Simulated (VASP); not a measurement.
The cell holds one NaH (rock salt) (110) slab, with vacuum along c, ions free to move until forces fall under 0.03 eV/Å, no reconstruction beyond this cell, dipole correction on. Ionisation potential and electron affinity count from the cell's own band edges, surface states included.

Here is the system:

```xyz
12
Lattice="3.4129 0.0000 0.0000 0.0000 4.8265 0.0000 0.0000 0.0000 25.0742" Properties=species:S:1:pos:R:3 pbc="T T T"
Na     0.0000     0.0000     8.3787
Na     1.7064     2.4133     9.8708
Na     0.0000     0.0000    11.7050
Na     1.7064     2.4133    13.3692
Na     0.0000     0.0000    15.2034
Na     1.7064     2.4133    16.6955
H      1.7064     0.0000     9.9215
H      0.0000     2.4133     8.3116
H      1.7064     0.0000    13.3913
H      0.0000     2.4133    11.6829
H      1.7064     0.0000    16.7626
H      0.0000     2.4133    15.1527
```

Computed with PBE GGA, VASP's PBE PAW potentials (set 64) (plane waves; VASP). Run with 400 eV cut-off, 6×4×1 Γ-centred mesh, Gaussian smearing of 0.050 eV, potentials Na_pv H.

Slab and bulk use different k-meshes, so the surface energy is good to a few per cent at best.

Question: Predict its surface energy, ionisation potential, electron affinity.

Answer: 
- surface energy = 0.46 J/m²
- ionisation potential = 4.17 eV
- electron affinity = 1.24 eV

The cell is a thin slab with vacuum, built from NaH (rock salt): (110) face.
